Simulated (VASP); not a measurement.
# CdSnS2 (CuAu-ordered zincblende type (invented)) (P-4m2) in VASP: single point with PBEsol

Aim: the single point of CdSnS2 (CuAu-ordered zincblende type (invented)) with PBEsol.

Program: VASP 6.6.1. These are calculated values, not measurements. Logs are shortened: lines on timing, memory, paths and dates and some standing lists are left out, and cuts for length are marked.

## Step 1: The cell of the first run

Symmetry: P-4m2, No. 115, tetragonal system. The conventional cell has a = 4.262 Å, b = 4.262 Å, c = 6.317 Å, α = 90.00°, β = 90.00°, γ = 90.00°. Cd (site symmetry -4m2) has 4 S at 2.54 Å within 3.4 Å. Within 3.7 Å of Sn (site symmetry -4m2) lie 4 S at 2.77 Å. S (site symmetry 2mm) has 2 Cd at 2.54 Å and 2 Sn at 2.77 Å within 3.4 Å.

## Step 2: Single point, PBEsol

File INCAR:

```
  PREC = Accurate
  ENCUT = 520
  EDIFF = 1E-6
  ISMEAR = 0
  SIGMA = 0.01
  LREAL = F
  LASPH = T
  NELM = 60
  ALGO = Normal
  ISIF = 2
  LWAVE = F
  LCHARG = F
  GGA = PS
  NBANDS = 27
```

File KPOINTS:

```
regular mesh
0
Gamma
  8 8 6
```

File POSCAR:

```
CdSnS2
1.0
    4.2615089265      0.0000000000      0.0000000000
    0.0000000000      4.2615089265      0.0000000000
    0.0000000000      0.0000000000      6.3171365421
Cd Sn S
1 1 2
Direct
    0.0000000000      0.0000000000      0.0000000000
    0.5000000000      0.5000000000      0.5000000000
    0.0000000000      0.5000000000      0.2194406994
    0.5000000000      0.0000000000      0.7805593006
```

Potentials or basis: VASP PAW PBE potentials, release 64 (Cd, Sn_d, S).

Launch:

```console
$ cat potpaw_PBE.64/Cd/POTCAR potpaw_PBE.64/Sn_d/POTCAR potpaw_PBE.64/S/POTCAR > POTCAR
$ mpirun -np 1 vasp_std > vasp.out
```

OUTCAR:

```text
PREC = Accurate
   ENCUT = 520
   EDIFF = 1E-6
   ISMEAR = 0
   LREAL = F
   LASPH = T
   NELM = 60
   ISIF = 2
   GGA = PS

 ion  position               nearest neighbor table
   1  0.000  0.000  0.000-   3 2.54   4 2.54   3 2.54   4 2.54
   2  0.500  0.500  0.500-   3 2.77   4 2.77   4 2.77   3 2.77
   3  0.000  0.500  0.219-   1 2.54   1 2.54   2 2.77   2 2.77
   4  0.500  0.000  0.781-   1 2.54   1 2.54   2 2.77   2 2.77

  LATTYP: Found a simple tetragonal cell.
 ALAT       =     4.2615089265
 C/A-ratio  =     1.4823708341

  Lattice vectors:

 A1 = (   4.2615089265,   0.0000000000,   0.0000000000)
 A2 = (   0.0000000000,   4.2615089265,   0.0000000000)
 A3 = (   0.0000000000,   0.0000000000,   6.3171365421)

Analysis of symmetry for initial positions (statically):
=====================================================================
 Subroutine PRICEL returns:
 Original cell was already a primitive cell.

 Routine SETGRP: Setting up the symmetry group for a
 simple tetragonal supercell.

 Subroutine GETGRP returns: Found  8 space group operations
 (whereof  8 operations were pure point group operations)
 out of a pool of 16 trial point group operations.

The static configuration has the point symmetry D_2d.

Analysis of symmetry for dynamics (positions and initial velocities):
=====================================================================
 Subroutine PRICEL returns:
 Original cell was already a primitive cell.

 Routine SETGRP: Setting up the symmetry group for a
 simple tetragonal supercell.

 Subroutine GETGRP returns: Found  8 space group operations
 (whereof  8 operations were pure point group operations)
 out of a pool of 16 trial point group operations.

The dynamic configuration has the point symmetry D_2d.

 Subroutine INISYM returns: Found  8 space group operations
 (whereof  8 operations are pure point group operations),
 and found     1 'primitive' translations

----------------------------------------------------------------------------------------

                                     Primitive cell

  volume of cell :     114.7221

  direct lattice vectors                    reciprocal lattice vectors
     4.261508927  0.000000000  0.000000000     0.234658666  0.000000000  0.000000000
     0.000000000  4.261508927  0.000000000     0.000000000  0.234658666  0.000000000
     0.000000000  0.000000000  6.317136542     0.000000000  0.000000000  0.158299570

  length of vectors
     4.261508927  4.261508927  6.317136542     0.234658666  0.234658666  0.158299570

  position of ions in fractional coordinates (direct lattice)
     0.000000000  0.000000000  0.000000000
     0.500000000  0.500000000  0.500000000
     0.000000000  0.500000000  0.219440699
     0.500000000  0.000000000  0.780559301

  ion indices of the primitive-cell ions
   primitive index   ion index
                 1           1
                 2           2
                 3           3
                 4           4

----------------------------------------------------------------------------------------

 KPOINTS: regular mesh

Automatic generation of k-mesh.
 Grid dimensions read from file:
 generate k-points for:    8    8    6

 Generating k-lattice:

  Cartesian coordinates                     Fractional coordinates (reciprocal lattice)
     0.029332333  0.000000000  0.000000000     0.125000000  0.000000000  0.000000000
     0.000000000  0.029332333  0.000000000     0.000000000  0.125000000  0.000000000
     0.000000000  0.000000000  0.026383262     0.000000000  0.000000000  0.166666667

  Length of vectors
     0.029332333  0.029332333  0.026383262

  Shift w.r.t. Gamma in fractional coordinates (k-lattice)
     0.000000000  0.000000000  0.000000000

 Subroutine IBZKPT returns following result:
 ===========================================

 Found     60 irreducible k-points:

 Following reciprocal coordinates:
            Coordinates               Weight
  0.000000  0.000000  0.000000      1.000000
  0.125000  0.000000  0.000000      4.000000
  0.250000  0.000000  0.000000      4.000000
  0.375000  0.000000  0.000000      4.000000
  0.500000  0.000000  0.000000      2.000000
  0.125000  0.125000  0.000000      4.000000
[... 16 lines left out ...]
  0.375000  0.125000  0.166667     16.000000
  0.500000  0.125000  0.166667      8.000000
 [... further k-points ...]
   k-points           NKPTS =     60   k-points in BZ     NKDIM =     60   number of bands    NBANDS=     27
   number of dos      NEDOS =    301   number of ions     NIONS =      4
   total plane-waves  NPLWV =  49152
   dimension x,y,z NGX =    32 NGY =   32 NGZ =   48
   dimension x,y,z NGXF=    64 NGYF=   64 NGZF=   96
   ions per type =               1   1   2
   NGX,Y,Z   is equivalent  to a cutoff of  12.48, 12.48, 12.63 a.u.
   NGXF,Y,Z  is equivalent  to a cutoff of  24.97, 24.97, 25.26 a.u.
 SYSTEM =  unknown system
   PREC   = accura    normal or accurate (medium, high low for compatibility)
   ISTART =      0    job   : 0-new  1-cont  2-samecut
   ICHARG =      2    charge: 1-file 2-atom 10-const
   ISPIN  =      1    spin polarized calculation?
   LNONCOLLINEAR =      F non collinear calculations
   LSORBIT =      F    spin-orbit coupling
   LASPH  =      T    aspherical Exc in radial PAW
   ENCUT  =  520.0 eV  38.22 Ry    6.18 a.u.   7.92  7.92 11.75*2*pi/ulx,y,z
   NELM   =     60;   NELMIN=  2; NELMDL= -5     # of ELM steps
   EDIFF  = 0.1E-05   stopping-criterion for ELM
   LREAL  =      F    real-space projection
   EDIFFG = 0.1E-04   stopping-criterion for IOM
   NSW    =      0    number of steps for IOM
   IBRION =     -1    ionic relax: 0-MD 1-quasi-New 2-CG
   NFREE  =      0    steps in history (QN), initial steepest desc. (CG)
   ISIF   =      2    stress and relaxation
   ISYM   =      2    0-nonsym 1-usesym 2-fastsym
   POTIM  = 0.5000    time-step for ionic-motion
   TEBEG  =    0.0;   TEEND  =   0.0 temperature during run
   PSTRESS=    0.0 pullay stress
   NELECT =      38.0000    total number of electrons
   NUPDOWN=      -1.0000    fix difference up-down
   EMIN   =  10.00;   EMAX   =-10.00  energy-range for DOS
   EFERMI =   0.00;   METHOD = LEGACY
   ISMEAR =     0;   SIGMA  =   0.01  broadening in eV -4-tet -1-fermi 0-gaus
   EFERMI_NEDOS =   21; number of points for ismear=-14 and -15
   IALGO  =     38    algorithm
   IMIX   =      4    mixing-type and parameters
     AMIX     =   0.40;   BMIX     =  1.00
     AMIX_MAG =   1.60;   BMIX_MAG =  1.00
  volume/ion in A,a.u.               =      28.68       193.55
  Fermi-wavevector in a.u.,A,eV,Ry     =   1.132714  2.140519 17.456838  1.283041
  Thomas-Fermi vector in A             =   2.269416
   LORBIT       =      0    0 simple, 1 ext, 2 COOP (PROOUT), +10 PAW based schemes
   GGA     = PS    functional components
   LHFCALC =     F    Hartree Fock is set to
   AEXX    =    0.0000 exact exchange contribution
   IVDW    =     0    specifies the selected vdW correction
   LEPSILON=     F    determine dielectric tensor
   LRPA    =     F    only Hartree local field effects (RPA)
 non-spin polarized calculation
 Gauss-broadening in eV      SIGMA  =   0.01
  energy-cutoff  :      520.00
  volume of cell :      114.72
 maximum number of plane-waves:      3120
 NGX is ok and might be reduce to    32
   NGX = 15   NGY = 15   NGZ = 23

 number of electron      38.0000020 magnetization

 Free energy of the ion-electron system (eV)
  ---------------------------------------------------
  ext. energy  EPLUGINS =         0.00000000
  ---------------------------------------------------
  free energy    TOTEN  =       -15.50397256 eV

  energy without entropy =      -15.50397256  energy(sigma->0) =      -15.50397256

 E-fermi :   3.3324     XC(G=0):  -8.8518

 val. band max:        3.2701612819   @ k =   0.5000   0.5000   0.5000
 cond. band min:       3.8056988142   @ k =   0.5000   0.0000   0.5000
 fundamental gap:      0.5355375323
 Fermi energy:         3.3324262213

 k-point     1 :       0.0000    0.0000    0.0000
  band No.  band energies     occupation
      1     -18.3278      2.00000
      2     -18.2979      2.00000
      3     -18.2813      2.00000
      4     -18.2813      2.00000
      5     -18.2642      2.00000
      6     -10.1435      2.00000
[... 19 lines left out ...]
     26      10.6078      0.00000
     27      10.9515      0.00000

 k-point     2 :       0.1250    0.0000    0.0000
  band No.  band energies     occupation
      1     -18.3258      2.00000
      2     -18.2985      2.00000
      3     -18.2829      2.00000
      4     -18.2813      2.00000
      5     -18.2636      2.00000
      6     -10.0936      2.00000
[... 19 lines left out ...]
     26      10.1810      0.00000
     27      10.5925      0.00000

 k-point     3 :       0.2500    0.0000    0.0000
  band No.  band energies     occupation
      1     -18.3211      2.00000
      2     -18.2997      2.00000
      3     -18.2866      2.00000
      4     -18.2811      2.00000
      5     -18.2621      2.00000
      6      -9.9601      2.00000
[... 19 lines left out ...]
     26       9.5003      0.00000
     27       9.9343      0.00000

 k-point     4 :       0.3750    0.0000    0.0000
  band No.  band energies     occupation
      1     -18.3163      2.00000
      2     -18.3010      2.00000
      3     -18.2906      2.00000
      4     -18.2810      2.00000
      5     -18.2604      2.00000
      6      -9.7899      2.00000
[... 19 lines left out ...]
     26       9.4037      0.00000
     27      10.3678      0.00000
[... 516 lines left out ...]
      4     -18.2826      2.00000
      5     -18.2616      2.00000
      6      -9.8865      2.00000
[... 19 lines left out ...]
     26       9.5141      0.00000
     27       9.9978      0.00000

 k-point    23 :       0.3750    0.1250    0.1667
  band No.  band energies     occupation
      1     -18.3142      2.00000
      2     -18.3016      2.00000
      3     -18.2905      2.00000
      4     -18.2824      2.00000
      5     -18.2600      2.00000
      6      -9.7343      2.00000
[... 19 lines left out ...]
     26       9.2527      0.00000
     27      10.1671      0.00000

 k-point    24 :       0.5000    0.1250    0.1667
  band No.  band energies     occupation
      1     -18.3121      2.00000
      2     -18.3021      2.00000
      3     -18.2923      2.00000
      4     -18.2823      2.00000
      5     -18.2593      2.00000
      6      -9.6421      2.00000
[... 19 lines left out ...]
     26       8.9805      0.00000
     27      10.6279      0.00000

 [... further k-points ...]

------------------------ aborting loop because EDIFF is reached ----------------------------------------

  FORCE on cell =-STRESS in cart. coord.  units (eV):
  Direction    XX          YY          ZZ          XY          YZ          ZX
  --------------------------------------------------------------------------------------
  -------------------------------------------------------------------------------------
  Total        0.1132496      0.1132496      0.1064932      0.0000000      0.0000000      0.0000000
  in kB        1.5816133      1.5816133      1.4872542      0.0000000      0.0000000      0.0000000
  external PRESSURE =       1.5501603 kB  Pullay stress =       0.0000000 kB

 VOLUME and BASIS-vectors are now :
 -----------------------------------------------------------------------------
  energy-cutoff  :      520.00
  volume of cell :      114.72
      direct lattice vectors                 reciprocal lattice vectors
     4.261508927  0.000000000  0.000000000     0.234658666  0.000000000  0.000000000
     0.000000000  4.261508927  0.000000000     0.000000000  0.234658666  0.000000000
     0.000000000  0.000000000  6.317136542     0.000000000  0.000000000  0.158299570

 POSITION                                       TOTAL-FORCE (eV/Angst)
 -----------------------------------------------------------------------------------
      0.00000      0.00000      0.00000        -0.000000      0.000000      0.000000
      2.13075      2.13075      3.15857         0.000000     -0.000000      0.000000
      0.00000      2.13075      1.38624        -0.000000      0.000000      0.033146
      2.13075      0.00000      4.93090        -0.000000      0.000000     -0.033146
 -----------------------------------------------------------------------------------
    total drift:                                0.000000      0.000000     -0.000000

  FREE ENERGIE OF THE ION-ELECTRON SYSTEM (eV)
  ---------------------------------------------------
  free  energy   TOTEN  =       -15.5039725593 eV

  energy  without entropy=      -15.5039725593  energy(sigma->0) =      -15.50397256
```

It took 1.8 min on 1 thread of Intel Xeon Platinum 8259CL at 2.50GHz (Skylake/Cascade Lake), shared host; peak memory 0.33 GiB.

Results:

```yaml
Free_energy: -15.5040 eV
Pressure: 0.2 GPa
Largest_force: 0.033 eV/Å
Band_gap_on_the_k_mesh: 0.54 eV (least direct gap 0.82 eV)
```

Forces on the atoms (eV/Å):
```
Cd   0.000  0.000  0.000
Sn   0.000  0.000  0.000
S    0.000  0.000  0.033
S    0.000  0.000 -0.033
```

Caveat: the PAW data sets were made with another functional, which shifts forces and pressure a little; spin-orbit coupling is left out, which moves the levels of the heavy elements.
